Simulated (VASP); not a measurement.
Bulk SnO₂ (rutile), strained as a (001) film would be but without surfaces: biaxial in-plane strain, normal axis and ions relaxed with PBEsol. Gaps from mBJ in VASP (PAW), over mesh and path in the primitive cell's zone.

Unless said otherwise, spin-orbit coupling is left out, though it shifts the bands of the heavy elements here.

```json
[
 {"strain (%)": "-1", "gap (eV)": "2.963"},
 {"strain (%)": "+0", "gap (eV)": "2.865"},
 {"strain (%)": "+1", "gap (eV)": "2.761"}
]
```

**Question.** Take the slope on the side of tension and predict the gap at +2 %.

**Answer.** The slope is -0.104 eV per cent, which gives 2.865 + (-0.104)(+2) = 2.66 eV. The run gave 2.67 eV, +0.02 eV from the line.

The compound is SnO2 in the rutile structure.
